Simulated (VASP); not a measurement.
Here is the system:

```yaml
crystal:
  lattice:
    - [1.86000, -3.22161, 0.00000]
    - [1.86000, 3.22161, 0.00000]
    - [0.00000, 0.00000, 5.70000]
  atoms:
    - { symbol: Mn, position: [0.00000, 0.00000, 0.50000], spin: 3.6 }
    - { symbol: Mn, position: [0.00000, 0.00000, 0.00000], spin: 3.6 }
    - { symbol: As, position: [0.33333, 0.66667, 0.25000] }
    - { symbol: As, position: [0.66667, 0.33333, 0.75000] }
```

Level of theory: PBE GGA, VASP's PBE PAW potentials (set 64) (plane waves; VASP). Settings: 400 eV cut-off, 9×9×5 Γ-centred mesh, first-order Methfessel-Paxton smearing of 0.10 eV, potentials Mn_pv As.

The moments were started parallel, and other spin orders were not tried in this run.

Q: Give the stress tensor in GPa (positive for a compressed cell).

A: 
```
-3.69   0.00   0.00
 0.00  -3.69   0.00
 0.00   0.00  -6.37
```
The pressure is its mean diagonal, -4.58 GPa.

The compound is MnAs in the NiAs type structure. The cell was not relaxed at this level.
